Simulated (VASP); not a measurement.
# LaPPd3 (I-43m) in VASP: further runs, part 2 of 2

VASP 6.6.1.

## Step 3: Relaxation of cell and atoms, PBE

This run uses another cell than the first one, of 18.42 Å³/atom, 1.020 times its volume.

The input, INCAR:

```
PREC = Accurate
ENCUT = 300
EDIFF = 1E-6
ISMEAR = 0
SIGMA = 0.03
LREAL = F
LASPH = T
NELM = 80
ALGO = Normal
ISIF = 3
LWAVE = F
LCHARG = F
GGA = PE
IBRION = 2
NSW = 90
EDIFFG = -0.01
```

The input, KPOINTS:

```
regular mesh
0
Gamma
  2 2 2
```

The input, POSCAR:

```
LaPPd3
1.0
   -4.5158500000      4.5158500000      4.5158500000
    4.5158500000     -4.5158500000      4.5158500000
    4.5158500000      4.5158500000     -4.5158500000
La Pd P
4 12 4
Direct
    0.0000000000      0.0000000000      0.0000000000
    0.0000000000      0.5000000000      0.5000000000
    0.5000000000      0.0000000000      0.5000000000
    0.5000000000      0.5000000000      0.0000000000
    0.3166000000      0.3166000000      0.5388000000
    0.6834000000      0.2222000000      0.0000000000
    0.7778000000      0.7778000000      0.4612000000
    0.2222000000      0.6834000000      0.0000000000
    0.5388000000      0.3166000000      0.3166000000
    1.0000000000      0.6834000000      0.2222000000
    0.4612000000      0.7778000000      0.7778000000
    0.0000000000      0.2222000000      0.6834000000
    0.3166000000      0.5388000000      0.3166000000
    0.2222000000      0.0000000000      0.6834000000
    0.7778000000      0.4612000000      0.7778000000
    0.6834000000      1.0000000000      0.2222000000
    0.6130000000      0.6130000000      0.6130000000
    0.3870000000      0.0000000000      0.0000000000
    0.0000000000      0.0000000000      0.3870000000
    0.0000000000      0.3870000000      0.0000000000
```

Potentials or basis: VASP PAW PBE potentials, release 64 (La, Pd, P).

Launch:

```
$ cat potpaw_PBE.64/La/POTCAR potpaw_PBE.64/Pd/POTCAR potpaw_PBE.64/P/POTCAR > POTCAR
$ mpirun -np 4 vasp_std > vasp.out
```

Wall time 6.2 min (4 MPI ranks of Intel Xeon Platinum 8488C (Sapphire Rapids), shared host); peak memory 0.19 GiB.

It converged, with:

- Free energy: -122.6735 eV
- Relaxed volume: 18.86 Å³/atom
- Relaxed cell: a = 7.883 Å, b = 7.883 Å, c = 7.883 Å, α = 109.47°, β = 109.47°, γ = 109.47°
- Space group after relaxing (to 0.05 Å): I-43m (No. 217)
- Energy gained by relaxing: 9.2 meV/atom
- Ionic steps: 15
- Pressure after relaxing: 0.0 GPa
- Largest force after relaxing: 0.009 eV/Å
- Band gap on the k mesh: 0.17 eV, indirect (least direct gap 0.46 eV)

Forces on the atoms (eV/Å):
```
La   0.000  0.000  0.000
La   0.000  0.000  0.000
La   0.000  0.000  0.000
La   0.000  0.000  0.000
Pd   0.001  0.001 -0.007
Pd   0.001 -0.001  0.007
Pd  -0.001 -0.001 -0.007
Pd  -0.001  0.001  0.007
Pd  -0.007  0.001  0.001
Pd   0.007  0.001 -0.001
Pd  -0.007 -0.001 -0.001
Pd   0.007 -0.001  0.001
Pd   0.001 -0.007  0.001
Pd  -0.001  0.007  0.001
Pd  -0.001 -0.007 -0.001
Pd   0.001  0.007 -0.001
P    0.005  0.005  0.005
P    0.005 -0.005 -0.005
P   -0.005 -0.005  0.005
P   -0.005  0.005 -0.005
```

Step by step:
```
step  energy change (eV)  largest force (eV/Å)  pressure (GPa)  volume (Å³)
   1              0.0000                0.6553            3.73       368.37
   2             -0.0008                0.0468           -3.95       391.71
   3             -0.1579                0.2656           -0.39       379.71
   4             -0.1578                0.2724           -0.30       379.48
   5             -0.1740                0.1584           -0.07       378.28
   6             -0.1781                0.0662            0.15       377.29
   7             -0.1799                0.0472           -0.15       378.10
   8             -0.1800                0.0481           -0.24       378.37
   9             -0.1813                0.0433           -0.20       378.16
  10             -0.1839                0.0288           -0.07       377.55
  11             -0.1823                0.0612            0.19       376.33
  12             -0.1843                0.0282            0.02       377.15
  13             -0.1846                0.0187            0.00       377.22
  14             -0.1849                0.0118           -0.04       377.37
  15             -0.1849                0.0088            0.04       377.11
```

Final structure:
```cif
data_structure
_symmetry_space_group_name_H-M 'P 1'
_symmetry_Int_Tables_number 1
_cell_length_a 7.8831
_cell_length_b 7.8831
_cell_length_c 7.8831
_cell_angle_alpha 109.471
_cell_angle_beta 109.471
_cell_angle_gamma 109.471
_cell_volume 377.11
loop_
_atom_site_label
_atom_site_type_symbol
_atom_site_fract_x
_atom_site_fract_y
_atom_site_fract_z
_atom_site_occupancy
La1 La 0.00000 0.00000 0.00000 1
La2 La 0.00000 0.50000 0.50000 1
La3 La 0.50000 0.00000 0.50000 1
La4 La 0.50000 0.50000 0.00000 1
Pd1 Pd 0.31696 0.31696 0.54058 1
Pd2 Pd 0.68304 0.22362 0.00000 1
Pd3 Pd 0.77638 0.77638 0.45942 1
Pd4 Pd 0.22362 0.68304 0.00000 1
Pd5 Pd 0.54058 0.31696 0.31696 1
Pd6 Pd 0.00000 0.68304 0.22362 1
Pd7 Pd 0.45942 0.77638 0.77638 1
Pd8 Pd 0.00000 0.22362 0.68304 1
Pd9 Pd 0.31696 0.54058 0.31696 1
Pd10 Pd 0.22362 0.00000 0.68304 1
Pd11 Pd 0.77638 0.45942 0.77638 1
Pd12 Pd 0.68304 0.00000 0.22362 1
P1 P 0.62076 0.62076 0.62076 1
P2 P 0.37924 0.00000 0.00000 1
P3 P 0.00000 0.00000 0.37924 1
P4 P 0.00000 0.37924 0.00000 1
```

Levels at points of the mesh, in eV from the valence-band top:
| k point | band 88 | band 89 | band 90 | band 91 | band 92 | band 93 | band 94 | band 95 | band 96 | band 97 |
| --- | --- | --- | --- | --- | --- | --- | --- | --- | --- | --- |
| (0.00, 0.00, 0.00) | -0.79 | -0.79 | -0.29 | -0.29 | -0.29 | 0.17 | 0.17 | 1.18 | 1.68 | 1.68 |
| (0.50, 0.00, 0.00) | -0.61 | -0.20 | -0.11 | -0.11 | 0.00 | 0.82 | 1.01 | 1.09 | 1.33 | 1.43 |
| (0.50, 0.50, 0.50) | -0.65 | -0.65 | -0.19 | -0.19 | -0.19 | 1.25 | 1.25 | 1.25 | 1.52 | 1.52 |

Caveat: the k mesh is coarse (spacing up to 0.49 Å⁻¹), so the values aren't converged; the cutoff is under 1.25 times the usual one of these potentials, so pressure, stress and relaxed cells hold a basis-set (Pulay) error; spin-orbit coupling is left out, which moves the levels of the heavy elements. A k mesh can miss the band edges.

## Step 4: Relaxation of cell and atoms, PBE

This run uses another cell than the first one, of 18.86 Å³/atom, 1.044 times its volume.

Edit INCAR of step 3 so:

```diff
@@ -2,3 +2,3 @@
 ENCUT = 300
-EDIFF = 1E-6
+EDIFF = 1E-7
 ISMEAR = 0
@@ -15,2 +15,2 @@
 NSW = 90
-EDIFFG = -0.01
+EDIFFG = -0.005
```

KPOINTS is that of step 3.

The input, POSCAR:

```
LaPPd3                                  
1.0
   -4.5513135660      4.5513135660      4.5513135660
    4.5513135660     -4.5513135660      4.5513135660
    4.5513135660      4.5513135660     -4.5513135660
  La              Pd              P             
     4    12     4
Direct
     0.0000000000000000    0.0000000000000000    0.0000000000000000
     0.0000000000000000    0.5000000000000000    0.5000000000000000
     0.5000000000000000    0.0000000000000000    0.5000000000000000
     0.5000000000000000    0.5000000000000000    0.0000000000000000
     0.3169594785030465    0.3169594785030465    0.5405784503715949
     0.6830405214969536    0.2236189718685486    0.0000000000000000
     0.7763810281314512    0.7763810281314512    0.4594215496284049
     0.2236189718685486    0.6830405214969536    0.0000000000000000
     0.5405784503715949    0.3169594785030465    0.3169594785030465
     0.0000000000000000    0.6830405214969536    0.2236189718685486
     0.4594215496284049    0.7763810281314512    0.7763810281314512
     0.0000000000000000    0.2236189718685486    0.6830405214969536
     0.3169594785030465    0.5405784503715949    0.3169594785030465
     0.2236189718685486    0.0000000000000000    0.6830405214969536
     0.7763810281314512    0.4594215496284049    0.7763810281314512
     0.6830405214969536    0.0000000000000000    0.2236189718685486
     0.6207640837807828    0.6207640837807828    0.6207640837807828
     0.3792359162192172    0.0000000000000000    0.0000000000000000
     0.0000000000000000    0.0000000000000000    0.3792359162192172
     0.0000000000000000    0.3792359162192172    0.0000000000000000
```

Launch:

```
$ cat potpaw_PBE.64/La/POTCAR potpaw_PBE.64/Pd/POTCAR potpaw_PBE.64/P/POTCAR > POTCAR
$ mpirun -np 4 vasp_std > vasp.out
```

Run time: 78 s. Hardware: 4 MPI ranks of Intel Xeon Platinum 8488C (Sapphire Rapids), shared host; peak memory 0.19 GiB.

Results (log left out):

```
Free energy                            : -122.6856 eV
Relaxed volume                         : 18.86 Å³/atom
Relaxed cell                           : a = 7.884 Å, b = 7.884 Å, c = 7.884 Å, α = 109.47°, β = 109.47°, γ = 109.47°
Space group after relaxing (to 0.05 Å) : I-43m (No. 217)
Energy gained by relaxing              : 0.0 meV/atom
Ionic steps                            : 2
Pressure after relaxing                : 0.0 GPa
Band gap on the k mesh                 : 0.17 eV, indirect (least direct gap 0.46 eV)
```

Forces in eV/Å, atoms in the order of the input:
```
La   0.000  0.000  0.000
La   0.000  0.000  0.000
La   0.000  0.000  0.000
La   0.000  0.000  0.000
Pd   0.001  0.001 -0.002
Pd   0.001 -0.001  0.002
Pd  -0.001 -0.001 -0.002
Pd  -0.001  0.001  0.002
Pd  -0.002  0.001  0.001
Pd   0.002  0.001 -0.001
Pd  -0.002 -0.001 -0.001
Pd   0.002 -0.001  0.001
Pd   0.001 -0.002  0.001
Pd  -0.001  0.002  0.001
Pd  -0.001 -0.002 -0.001
Pd   0.001  0.002 -0.001
P    0.002  0.002  0.002
P    0.002 -0.002 -0.002
P   -0.002 -0.002  0.002
P   -0.002  0.002 -0.002
```

Final structure:
```
La Pd P
1.0
    -4.55158    4.55158    4.55158
     4.55158   -4.55158    4.55158
     4.55158    4.55158   -4.55158
La Pd P
4 12 4
Cartesian
  4.5516 4.5516 4.5516
  0.0000 4.5516 4.5516
  4.5516 0.0000 4.5516
  4.5516 4.5516 0.0000
  2.4606 2.4606 0.4245
  -2.0910 2.0910 4.1271
  2.0910 2.0910 4.9761
  2.0910 -2.0910 4.1271
  0.4245 2.4606 2.4606
  4.1271 -2.0910 2.0910
  4.9761 2.0910 2.0910
  -0.4245 6.6426 2.4606
  2.4606 0.4245 2.4606
  6.6426 -0.4245 2.4606
  2.0910 4.9761 2.0910
  -2.0910 4.1271 2.0910
  2.8257 2.8257 2.8257
  2.8257 6.2775 -2.8257
  -2.8257 6.2775 2.8257
  1.7259 -1.7259 1.7259
```

Levels at points of the mesh, in eV from the valence-band top:
```
           k point  band 90  band 91  band 92  band 93  band 94  band 95
(0.00, 0.00, 0.00)    -0.29    -0.29    -0.29     0.17     0.17     1.18
(0.50, 0.00, 0.00)    -0.11    -0.11     0.00     0.82     1.01     1.09
(0.50, 0.50, 0.50)    -0.19    -0.19    -0.19     1.25     1.25     1.25
```

Caveat: the k mesh is coarse (spacing up to 0.49 Å⁻¹), so the values aren't converged; the cutoff is under 1.25 times the usual one of these potentials, so pressure, stress and relaxed cells hold a basis-set (Pulay) error; spin-orbit coupling is left out, which moves the levels of the heavy elements. A k mesh can miss the band edges.

## Step 5: Relaxation of cell and atoms, PBE+D3(BJ)

This run uses another cell than the first one, of 18.42 Å³/atom, 1.020 times its volume.

The input, INCAR:

```
ALGO = Normal ; EDIFF = 1E-6
EDIFFG = -0.01 ; ENCUT = 600
GGA = PE ; IBRION = 2
ISIF = 3 ; ISMEAR = 0
IVDW = 12 ; KPAR = 4
LASPH = T ; LCHARG = F
LREAL = F ; LWAVE = F
NELM = 80 ; NSW = 90
PREC = Accurate ; SIGMA = 0.03
```

The input, KPOINTS:

```
k-points
0
Gamma
  4 4 4
```

The input, POSCAR:

```
LaPPd3
1.0
   -4.5158500000      4.5158500000      4.5158500000
    4.5158500000     -4.5158500000      4.5158500000
    4.5158500000      4.5158500000     -4.5158500000
La Pd P
4 12 4
Direct
    0.0000000000      0.0000000000      0.0000000000
    0.0000000000      0.5000000000      0.5000000000
    0.5000000000      0.0000000000      0.5000000000
    0.5000000000      0.5000000000      0.0000000000
    0.3166000000      0.3166000000      0.5388000000
    0.6834000000      0.2222000000      0.0000000000
    0.7778000000      0.7778000000      0.4612000000
    0.2222000000      0.6834000000      0.0000000000
    0.5388000000      0.3166000000      0.3166000000
    1.0000000000      0.6834000000      0.2222000000
    0.4612000000      0.7778000000      0.7778000000
    0.0000000000      0.2222000000      0.6834000000
    0.3166000000      0.5388000000      0.3166000000
    0.2222000000      0.0000000000      0.6834000000
    0.7778000000      0.4612000000      0.7778000000
    0.6834000000      1.0000000000      0.2222000000
    0.6130000000      0.6130000000      0.6130000000
    0.3870000000      0.0000000000      0.0000000000
    0.0000000000      0.0000000000      0.3870000000
    0.0000000000      0.3870000000      0.0000000000
```

Launch:

```
$ cat potpaw_PBE.64/La/POTCAR potpaw_PBE.64/Pd/POTCAR potpaw_PBE.64/P/POTCAR > POTCAR
$ mpirun -np 4 vasp_std > vasp.out
```

Run time: 19 min. Hardware: 4 MPI ranks of AMD EPYC 9R45 (Zen 5), shared host; peak memory 0.78 GiB.

It converged, with:

| Item | Value |
| --- | --- |
| Free energy | -133.5132 eV |
| Relaxed volume | 18.15 Å³/atom |
| Relaxed cell | a = 7.784 Å, b = 7.784 Å, c = 7.784 Å, α = 109.47°, β = 109.47°, γ = 109.47° |
| Space group after relaxing (to 0.05 Å) | I-43m (No. 217) |
| Energy gained by relaxing | 6.9 meV/atom |
| Ionic steps | 13 |
| Pressure after relaxing | 0.0 GPa |
| Largest force after relaxing | 0.005 eV/Å |
| Band gap on the k mesh | 0.18 eV, indirect (least direct gap 0.33 eV) |
| Dispersion energy per atom | -0.563 eV |

Forces in eV/Å, atoms in the order of the input:
```
La   0.000  0.000  0.000
La   0.000  0.000  0.000
La   0.000  0.000  0.000
La   0.000  0.000  0.000
Pd   0.001  0.001 -0.005
Pd   0.001 -0.001  0.005
Pd  -0.001 -0.001 -0.005
Pd  -0.001  0.001  0.005
Pd  -0.005  0.001  0.001
Pd   0.005  0.001 -0.001
Pd  -0.005 -0.001 -0.001
Pd   0.005 -0.001  0.001
Pd   0.001 -0.005  0.001
Pd  -0.001  0.005  0.001
Pd  -0.001 -0.005 -0.001
Pd   0.001  0.005 -0.001
P    0.003  0.003  0.003
P    0.003 -0.003 -0.003
P   -0.003 -0.003  0.003
P   -0.003  0.003 -0.003
```

Step by step:
```tsv
step	energy change (eV)	largest force (eV/Å)	pressure (GPa)	volume (Å³)
1	0.0000	0.6796	-0.95	368.37
2	-0.0906	0.3592	0.73	362.56
3	-0.0923	0.3071	1.01	361.65
4	-0.1088	0.1603	-0.73	365.67
5	-0.1125	0.1268	-0.22	364.45
6	-0.1230	0.0993	-0.15	364.03
7	-0.1352	0.0539	0.04	363.10
8	-0.1357	0.0510	0.09	362.86
9	-0.1375	0.0263	-0.17	363.58
10	-0.1375	0.0234	-0.22	363.69
11	-0.1383	0.0158	0.05	362.99
12	-0.1383	0.0142	0.01	363.09
13	-0.1384	0.0053	0.01	363.09
```

Final structure:
```
CELL_PARAMETERS angstrom
-4.49421 4.49421 4.49421
4.49421 -4.49421 4.49421
4.49421 4.49421 -4.49421
ATOMIC_POSITIONS crystal
La 0.00000 0.00000 0.00000
La 0.00000 0.50000 0.50000
La 0.50000 0.00000 0.50000
La 0.50000 0.50000 0.00000
Pd 0.31861 0.31861 0.54170
Pd 0.68139 0.22309 0.00000
Pd 0.77691 0.77691 0.45830
Pd 0.22309 0.68139 0.00000
Pd 0.54170 0.31861 0.31861
Pd 0.00000 0.68139 0.22309
Pd 0.45830 0.77691 0.77691
Pd 0.00000 0.22309 0.68139
Pd 0.31861 0.54170 0.31861
Pd 0.22309 0.00000 0.68139
Pd 0.77691 0.45830 0.77691
Pd 0.68139 0.00000 0.22309
P 0.62482 0.62482 0.62482
P 0.37518 0.00000 0.00000
P 0.00000 0.00000 0.37518
P 0.00000 0.37518 0.00000
```

Levels at points of the mesh, in eV from the valence-band top:
```csv
k point,band 89,band 90,band 91,band 92,band 93,band 94,band 95,band 96
"(0.00, 0.00, 0.00)",-0.87,-0.29,-0.29,-0.29,0.18,0.18,1.19,1.70
"(0.50, 0.00, 0.00)",-0.22,-0.14,-0.14,-0.03,0.80,1.01,1.10,1.33
"(0.50, 0.50, 0.50)",-0.73,-0.21,-0.21,-0.21,1.27,1.27,1.27,1.51
```

Caveat: spin-orbit coupling is left out, which moves the levels of the heavy elements. As with any semilocal functional, this PBE gap is likely too small.

## Step 6: Relaxation of cell and atoms, PBE+D3(BJ)

This run uses another cell than the first one, of 18.15 Å³/atom, 1.005 times its volume.

Edit INCAR of step 5 so:

```diff
@@ -1,3 +1,3 @@
-ALGO = Normal ; EDIFF = 1E-6
-EDIFFG = -0.01 ; ENCUT = 600
+ALGO = Normal ; EDIFF = 1E-7
+EDIFFG = -0.005 ; ENCUT = 600
 GGA = PE ; IBRION = 2
```

KPOINTS is that of step 5.

The input, POSCAR:

```
LaPPd3                                  
1.0
   -4.4942053346      4.4942053346      4.4942053346
    4.4942053346     -4.4942053346      4.4942053346
    4.4942053346      4.4942053346     -4.4942053346
  La              Pd              P             
     4    12     4
Direct
     0.0000000000000000    0.0000000000000000    0.0000000000000000
     0.0000000000000000    0.5000000000000000    0.5000000000000000
     0.5000000000000000    0.0000000000000000    0.5000000000000000
     0.5000000000000000    0.5000000000000000    0.0000000000000000
     0.3186068892920244    0.3186068892920244    0.5417002968519058
     0.6813931107079757    0.2230934075598816    0.0000000000000000
     0.7769065924401185    0.7769065924401185    0.4582997031480941
     0.2230934075598816    0.6813931107079757    0.0000000000000000
     0.5417002968519058    0.3186068892920244    0.3186068892920244
     0.0000000000000000    0.6813931107079757    0.2230934075598816
     0.4582997031480941    0.7769065924401185    0.7769065924401185
     0.0000000000000000    0.2230934075598816    0.6813931107079757
     0.3186068892920244    0.5417002968519058    0.3186068892920244
     0.2230934075598816    0.0000000000000000    0.6813931107079757
     0.7769065924401185    0.4582997031480941    0.7769065924401185
     0.6813931107079757    0.0000000000000000    0.2230934075598816
     0.6248220031370630    0.6248220031370630    0.6248220031370630
     0.3751779968629371    0.0000000000000000    0.0000000000000000
     0.0000000000000000    0.0000000000000000    0.3751779968629371
     1.0000000000000000    0.3751779968629371    0.0000000000000000
```

Potentials or basis: VASP PAW PBE potentials, release 64 (La, Pd, P).

Launch:

```
$ cat potpaw_PBE.64/La/POTCAR potpaw_PBE.64/Pd/POTCAR potpaw_PBE.64/P/POTCAR > POTCAR
$ mpirun -np 4 vasp_std > vasp.out
```

It took 3.9 min on 4 MPI ranks of AMD EPYC 9R45 (Zen 5), shared host; peak memory 0.74 GiB.

It converged, with:

```
Free energy                : -133.5110 eV
Energy gained by relaxing  : 0.0 meV/atom
Ionic steps                : 2
Pressure after relaxing    : 0.0 GPa
Band gap on the k mesh     : 0.18 eV, indirect (least direct gap 0.33 eV)
Dispersion energy per atom : -0.563 eV
```

Forces on the atoms (eV/Å):
```
La   0.000  0.000  0.000
La   0.000  0.000  0.000
La   0.000  0.000  0.000
La   0.000  0.000  0.000
Pd   0.001  0.001 -0.002
Pd   0.001 -0.001  0.002
Pd  -0.001 -0.001 -0.002
Pd  -0.001  0.001  0.002
Pd  -0.002  0.001  0.001
Pd   0.002  0.001 -0.001
Pd  -0.002 -0.001 -0.001
Pd   0.002 -0.001  0.001
Pd   0.001 -0.002  0.001
Pd  -0.001  0.002  0.001
Pd  -0.001 -0.002 -0.001
Pd   0.001  0.002 -0.001
P    0.000  0.000  0.000
P    0.000  0.000  0.000
P    0.000  0.000  0.000
P    0.000  0.000  0.000
```

Final structure:
```
La Pd P
1.0
    -4.49426    4.49426    4.49426
     4.49426   -4.49426    4.49426
     4.49426    4.49426   -4.49426
La Pd P
4 12 4
Direct
  0.00000 0.00000 0.00000
  0.00000 0.50000 0.50000
  0.50000 0.00000 0.50000
  0.50000 0.50000 0.00000
  0.31858 0.31858 0.54171
  0.68142 0.22313 0.00000
  0.77687 0.77687 0.45829
  0.22313 0.68142 0.00000
  0.54171 0.31858 0.31858
  0.00000 0.68142 0.22313
  0.45829 0.77687 0.77687
  0.00000 0.22313 0.68142
  0.31858 0.54171 0.31858
  0.22313 0.00000 0.68142
  0.77687 0.45829 0.77687
  0.68142 0.00000 0.22313
  0.62485 0.62485 0.62485
  0.37515 0.00000 0.00000
  0.00000 0.00000 0.37515
  0.00000 0.37515 0.00000
```

Levels at points of the mesh, in eV from the valence-band top:
| k point | band 88 | band 89 | band 90 | band 91 | band 92 | band 93 | band 94 | band 95 | band 96 | band 97 |
| --- | --- | --- | --- | --- | --- | --- | --- | --- | --- | --- |
| (0.00, 0.00, 0.00) | -0.87 | -0.87 | -0.29 | -0.29 | -0.29 | 0.18 | 0.18 | 1.19 | 1.70 | 1.70 |
| (0.50, 0.00, 0.00) | -0.64 | -0.22 | -0.14 | -0.14 | -0.03 | 0.80 | 1.01 | 1.10 | 1.33 | 1.44 |
| (0.50, 0.50, 0.50) | -0.73 | -0.73 | -0.21 | -0.21 | -0.21 | 1.27 | 1.27 | 1.27 | 1.51 | 1.51 |

Caveat: spin-orbit coupling is left out, which moves the levels of the heavy elements. A k mesh can miss the band edges.

## Step 7: The runs side by side

| level | k mesh | cutoff (eV) | mesh quality | gap on the mesh (eV) | pressure (GPa) | relaxed volume (Å³/atom) |
| --- | --- | --- | --- | --- | --- | --- |
| PBEsol | 4 × 4 × 4 | 600 | not flagged | 0.16 | 0.0 | 18.06 |
| PBE | 2 × 2 × 2 | 300 | coarse | 0.17 | 0.0 | 18.86 |
| PBE+D3(BJ) | 4 × 4 × 4 | 600 | not flagged | 0.18 | 0.0 | 18.16 |

Alike in all rows: task relaxation of cell and atoms; potentials or basis VASP PAW PBE potentials, release 64 (La, Pd, P); no spin polarisation; cell relaxed; smearing gaussian 0.03 eV.

Caveats: some runs use coarse meshes; spin-orbit coupling is left out, which moves the levels of the heavy elements; the PAW data sets were made with another functional, which shifts forces and pressure a little (some runs); the cutoff is under 1.25 times the usual one of these potentials, so pressure, stress and relaxed cells hold a basis-set (Pulay) error (some runs).

Total energies depend on the potentials used, so only differences within one code and one set of settings carry meaning.
